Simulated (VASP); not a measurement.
Method: LDA (Ceperley-Alder, Perdew-Zunger), VASP's LDA PAW potentials (set 64) (plane waves; VASP).

A VASP calculation is set up with these files.

File POSCAR:
```
SiO2
1.0
  2.3822395485  -4.1261600428   0.0000000000
  2.3822395485   4.1261600428   0.0000000000
  0.0000000000   0.0000000000   5.2773831485
Si O
3 6
Cart
  1.1056335697   1.9150135679   1.7591259570
  2.5532119575   0.0000000000   0.0000000000
  1.1056335697  -1.9150135679   3.5182571915
  1.6377173179   0.5549691245   1.1648623303
  3.4650030909   1.1408202771   4.6831195217
  2.0439982367  -2.4303706420   2.3533895838
  3.4650030909  -1.1408202771   0.5942636268
  1.6377173179  -0.5549691245   4.1125208182
  2.0439982367   2.4303706420   2.9239935647
```

**KPOINTS**
```
Automatic mesh
0
Gamma
6 6 5
0 0 0
```

### INCAR
```
ALGO=Normal   # blocked Davidson
LASPH=.TRUE.
SYSTEM=SiO2
ISMEAR=0   # Gaussian
IBRION=2   # conjugate gradients
EDIFFG=-0.005
SIGMA=0.05   # width (eV)
LCHARG=.FALSE.
NELM=100   # most electronic steps
LWAVE=.FALSE.
ENCUT=620   # plane-wave cut-off (eV)
ISIF=4   # ions and shape, fixed volume
LREAL=.FALSE.
EDIFF=1E-6   # SCF stop (eV)
NSW=40   # most ionic steps
PREC=Accurate
```

POTCAR, in this order: Si O (LDA.64 set). Program: vasp_std.

Output

### OUTCAR
```
 ion  position               nearest neighbor table
   1  0.000  0.464  0.333-   6 1.58   4 1.58   7 1.58   9 1.58   2 2.98   2 2.98   3 2.98   3 2.98
  LATTYP: Found a hexagonal cell.
 ALAT       =     4.7644791914
 C/A-ratio  =     1.1076516313
 Subroutine PRICEL returns:
 Original cell was already a primitive cell.
 Subroutine GETGRP returns: Found  6 space group operations
The static configuration has the point symmetry C_2 .
 The point group associated with its full space group is D_3 .
The dynamic configuration has the point symmetry C_2 .
 Subroutine INISYM returns: Found  6 space group operations
 Subroutine IBZKPT returns following result:
 Found     27 irreducible k-points:

 Following reciprocal coordinates:
            Coordinates               Weight
  0.000000  0.000000  0.000000      1.000000
  0.166667 -0.000000  0.000000      6.000000
  0.333333 -0.000000  0.000000      6.000000
  0.500000 -0.000000  0.000000      3.000000
  0.166667  0.166667  0.000000      6.000000
  0.333333  0.166667  0.000000     12.000000
  0.333333  0.333333  0.000000      2.000000
  0.000000  0.000000  0.200000      2.000000
...
```

### OSZICAR
```
...
DAV:   5    -0.778639056606E+02   -0.38528E-04   -0.77835E-04  1821   0.192E-01    0.333E-02
DAV:   6    -0.778639043453E+02    0.13153E-05   -0.10600E-05  1919   0.202E-02    0.200E-02
DAV:   7    -0.778638989627E+02    0.53827E-05   -0.12119E-05  1811   0.333E-02    0.183E-03
DAV:   8    -0.778638993277E+02   -0.36500E-06   -0.39992E-06  1791   0.125E-02
   5 F= -.77863899E+02 E0= -.77863899E+02  d E =-.352947E-01
       N       E                     dE             d eps       ncg     rms          rms(c)
DAV:   1    -0.778698767082E+02   -0.59777E-02   -0.88903E-01  1596   0.675E+00    0.281E-01
DAV:   2    -0.778713380005E+02   -0.14613E-02   -0.18450E-02  1836   0.903E-01    0.942E-02
DAV:   3    -0.778711353604E+02    0.20264E-03   -0.29936E-04  1821   0.140E-01    0.573E-02
DAV:   4    -0.778710472432E+02    0.88117E-04   -0.29660E-04  1816   0.137E-01    0.123E-02
DAV:   5    -0.778710528164E+02   -0.55732E-05   -0.60621E-05  1811   0.543E-02    0.102E-02
DAV:   6    -0.778710526716E+02    0.14479E-06   -0.10947E-06  1168   0.714E-03
   6 F= -.77871053E+02 E0= -.77871053E+02  d E =-.715334E-02
       N       E                     dE             d eps       ncg     rms          rms(c)
DAV:   1    -0.778704990825E+02    0.55373E-03   -0.65492E+00  1566   0.183E+01    0.757E-01
DAV:   2    -0.778814613367E+02   -0.10962E-01   -0.13849E-01  1836   0.247E+00    0.260E-01
DAV:   3    -0.778799624211E+02    0.14989E-02   -0.22641E-03  1844   0.383E-01    0.158E-01
DAV:   4    -0.778792979440E+02    0.66448E-03   -0.22024E-03  1816   0.373E-01    0.349E-02
DAV:   5    -0.778793390620E+02   -0.41118E-04   -0.45322E-04  1831   0.148E-01    0.281E-02
DAV:   6    -0.778793384236E+02    0.63844E-06   -0.10518E-05  1826   0.212E-02    0.173E-02
DAV:   7    -0.778793367129E+02    0.17107E-05   -0.17556E-06  1153   0.150E-02    0.314E-03
DAV:   8    -0.778793366968E+02    0.16099E-07   -0.12682E-06  1128   0.825E-03
   7 F= -.77879337E+02 E0= -.77879337E+02  d E =-.154374E-01
       N       E                     dE             d eps       ncg     rms          rms(c)
DAV:   1    -0.778793295373E+02    0.71757E-05   -0.48884E-03  1676   0.500E-01    0.207E-02
DAV:   2    -0.778793375381E+02   -0.80008E-05   -0.10028E-04  1831   0.666E-02    0.691E-03
DAV:   3    -0.778793364358E+02    0.11023E-05   -0.15072E-06  1304   0.103E-02    0.417E-03
DAV:   4    -0.778793359599E+02    0.47594E-06   -0.18498E-06  1148   0.110E-02
   8 F= -.77879336E+02 E0= -.77879336E+02  d E =-.154366E-01
       N       E                     dE             d eps       ncg     rms          rms(c)
DAV:   1    -0.778794982665E+02   -0.16183E-03   -0.37968E-03  1616   0.441E-01    0.117E-02
DAV:   2    -0.778795036448E+02   -0.53783E-05   -0.66529E-05  1836   0.542E-02    0.649E-03
DAV:   3    -0.778795030048E+02    0.63999E-06   -0.76384E-07  1148   0.748E-03
   9 F= -.77879503E+02 E0= -.77879503E+02  d E =-.167045E-03
       N       E                     dE             d eps       ncg     rms          rms(c)
DAV:   1    -0.778799015966E+02   -0.39795E-03   -0.33852E-02  1606   0.132E+00    0.364E-02
DAV:   2    -0.778799478811E+02   -0.46285E-04   -0.57533E-04  1836   0.160E-01    0.192E-02
DAV:   3    -0.778799423275E+02    0.55536E-05   -0.78379E-06  1821   0.224E-02    0.120E-02
DAV:   4    -0.778799396031E+02    0.27244E-05   -0.10252E-05  1831   0.252E-02    0.208E-03
DAV:   5    -0.778799397654E+02   -0.16230E-06   -0.21033E-06  1319   0.102E-02
  10 F= -.77879940E+02 E0= -.77879940E+02  d E =-.603805E-03
       N       E                     dE             d eps       ncg     rms          rms(c)
DAV:   1    -0.778803916873E+02   -0.45208E-03   -0.13656E-01  1576   0.265E+00    0.735E-02
DAV:   2    -0.778805842289E+02   -0.19254E-03   -0.23817E-03  1836   0.325E-01    0.387E-02
DAV:   3    -0.778805612351E+02    0.22994E-04   -0.31722E-05  1826   0.452E-02    0.243E-02
DAV:   4    -0.778805497875E+02    0.11448E-04   -0.42715E-05  1826   0.517E-02    0.420E-03
DAV:   5    -0.778805505047E+02   -0.71717E-06   -0.90633E-06  1821   0.208E-02
  11 F= -.77880551E+02 E0= -.77880551E+02  d E =-.121454E-02
       N       E                     dE             d eps       ncg     rms          rms(c)
DAV:   1    -0.778800709657E+02    0.47882E-03   -0.54592E-01  1576   0.529E+00    0.148E-01
DAV:   2    -0.778808375095E+02   -0.76654E-03   -0.94826E-03  1836   0.650E-01    0.772E-02
DAV:   3    -0.778807453373E+02    0.92172E-04   -0.12649E-04  1826   0.902E-02    0.486E-02
DAV:   4    -0.778806996436E+02    0.45694E-04   -0.16960E-04  1821   0.103E-01    0.833E-03
DAV:   5    -0.778807025407E+02   -0.28971E-05   -0.35831E-05  1821   0.414E-02    0.618E-03
DAV:   6    -0.778807024253E+02    0.11536E-06   -0.39993E-07  1158   0.455E-03
  12 F= -.77880702E+02 E0= -.77880702E+02  d E =-.136647E-02
       N       E                     dE             d eps       ncg     rms          rms(c)
DAV:   1    -0.778807165983E+02   -0.14058E-04   -0.84660E-02  1576   0.208E+00    0.562E-02
DAV:   2    -0.778808350475E+02   -0.11845E-03   -0.14711E-03  1836   0.255E-01    0.310E-02
DAV:   3    -0.778808208244E+02    0.14223E-04   -0.19626E-05  1826   0.355E-02    0.196E-02
DAV:   4    -0.778808134667E+02    0.73578E-05   -0.27217E-05  1821   0.414E-02    0.341E-03
DAV:   5    -0.778808139269E+02   -0.46023E-06   -0.58655E-06  1811   0.167E-02
  13 F= -.77880814E+02 E0= -.77880814E+02  d E =-.147797E-02
       N       E                     dE             d eps       ncg     rms          rms(c)
DAV:   1    -0.778807584130E+02    0.55054E-04   -0.45732E-02  1566   0.152E+00    0.954E-02
DAV:   2    -0.778808449499E+02   -0.86537E-04   -0.11581E-03  1836   0.222E-01    0.255E-02
DAV:   3    -0.778808264302E+02    0.18520E-04   -0.18886E-05  1826   0.387E-02    0.144E-02
DAV:   4    -0.778808202946E+02    0.61356E-05   -0.25994E-05  1826   0.391E-02    0.290E-03
DAV:   5    -0.778808207320E+02   -0.43743E-06   -0.51085E-06  1584   0.158E-02
  14 F= -.77880821E+02 E0= -.77880821E+02  d E =-.680516E-05
       N       E                     dE             d eps       ncg     rms          rms(c)
DAV:   1    -0.778808560272E+02   -0.35733E-04   -0.10783E-02  1566   0.738E-01    0.451E-02
DAV:   2    -0.778808766024E+02   -0.20575E-04   -0.27528E-04  1836   0.108E-01    0.126E-02
DAV:   3    -0.778808722322E+02    0.43701E-05   -0.43886E-06  1786   0.187E-02    0.729E-03
DAV:   4    -0.778808706969E+02    0.15353E-05   -0.63819E-06  1826   0.195E-02    0.157E-03
DAV:   5    -0.778808708043E+02   -0.10739E-06   -0.12431E-06  1023   0.795E-03
  15 F= -.77880871E+02 E0= -.77880871E+02  d E =-.568774E-04
       N       E                     dE             d eps       ncg     rms          rms(c)
DAV:   1    -0.778809242249E+02   -0.53528E-04   -0.51183E-03  1566   0.508E-01    0.278E-02
DAV:   2    -0.778809205769E+02    0.36479E-05   -0.85535E-05  1826   0.633E-02    0.157E-02
DAV:   3    -0.778809148048E+02    0.57721E-05   -0.63844E-06  1831   0.207E-02    0.343E-03
DAV:   4    -0.778809146197E+02    0.18507E-06   -0.13714E-06  1118   0.867E-03
  16 F= -.77880915E+02 E0= -.77880915E+02  d E =-.438155E-04
       N       E                     dE             d eps       ncg     rms          rms(c)
DAV:   1    -0.778810856426E+02   -0.17084E-03   -0.46092E-02  1566   0.152E+00    0.835E-02
DAV:   2    -0.778810523944E+02    0.33248E-04   -0.77191E-04  1826   0.190E-01    0.470E-02
DAV:   3    -0.778810003805E+02    0.52014E-04   -0.57508E-05  1836   0.620E-02    0.103E-02
DAV:   4    -0.778809988251E+02    0.15554E-05   -0.14011E-05  1895   0.260E-02    0.399E-03
DAV:   5    -0.778809987296E+02    0.95515E-07   -0.41444E-07  1118   0.505E-03
  17 F= -.77880999E+02 E0= -.77880999E+02  d E =-.127925E-03
```

**OUTCAR**
```
------------------------ aborting loop because EDIFF is reached ----------------------------------------
  FORCE on cell =-STRESS in cart. coord.  units (eV):
  Direction    XX          YY          ZZ          XY          YZ          ZX
  --------------------------------------------------------------------------------------
  Total        1.5469689      1.5469690      1.5055544      0.0000000     -0.0000000      0.0000000
  in kB       23.8897739     23.8897758     23.2502126      0.0000000     -0.0000000      0.0000000
  external PRESSURE =      23.6765874 kB  Pullay stress =       0.0000000 kB
  volume of cell :      103.75
      direct lattice vectors                 reciprocal lattice vectors
     2.378947135 -4.120457470 -0.000000000     0.210177012 -0.121345750 -0.000000000
     2.378947135  4.120457470  0.000000000     0.210177012  0.121345750  0.000000000
    -0.000000000 -0.000000000  5.292000764     0.000000000 -0.000000000  0.188964447
 POSITION                                       TOTAL-FORCE (eV/Angst)
 -----------------------------------------------------------------------------------
      3.46255     -2.24360      1.76400        -0.001544     -0.002674      0.000000
      2.59069     -0.00000      0.00000         0.003087      0.000000      0.000000
      3.46255      2.24360      3.52800        -0.001544      0.002674      0.000000
      1.65589      0.47524      1.22661         0.002822     -0.002536      0.001070
      3.51838      1.19643      4.75462         0.000785      0.003712      0.001070
      1.96257     -2.44879      2.30138        -0.003607      0.001176     -0.001070
      3.51838     -1.19643      0.53738         0.000785     -0.003712     -0.001070
      1.65589     -0.47524      4.06539         0.002822      0.002536     -0.001070
      1.96257      2.44879      2.99062        -0.003607     -0.001176      0.001070
 -----------------------------------------------------------------------------------
    total drift:                               -0.001404     -0.000115      0.000004
  FREE ENERGIE OF THE ION-ELECTRON SYSTEM (eV)
  ---------------------------------------------------
  free  energy   TOTEN  =       -77.8809987296 eV

  energy  without entropy=      -77.8809987296  energy(sigma->0) =      -77.88099873

 reached required accuracy - stopping structural energy minimisation
```
(Selected blocks of OUTCAR.)

File CONTCAR:
```
SiO2
   1.00000000000000
     2.3789471352682887   -4.1204574696350509   -0.0000000000000000
     2.3789471352682887    4.1204574696350509    0.0000000000000000
    -0.0000000000000000   -0.0000000000000000    5.2920007639368816
  Si              O
     3     6
Direct
     0.9999999999902922    0.4554972444567035    0.3333330000000032
     0.5445027555530040    0.5445027555530040    0.0000000000000000
     0.4554972444567035    0.9999999999902922    0.6666669999999968
     0.2903627536326311    0.4056987026389105    0.2317865518907568
     0.5943012973935788    0.8846640511240040    0.8984535518907536
     0.7096372463370871    0.1153359488737884    0.4348794481092424
     0.8846640511240040    0.5943012973935788    0.1015464481092464
     0.4056987026389105    0.2903627536326311    0.7682134481092432
     0.1153359488737884    0.7096372463370871    0.5651205518907575
```

The compound is SiO2 in the quartz structure. This cell is one point of a volume scan, at 0.94 of the reference volume. Symmetry was kept, so distortions that lower it aren't found.
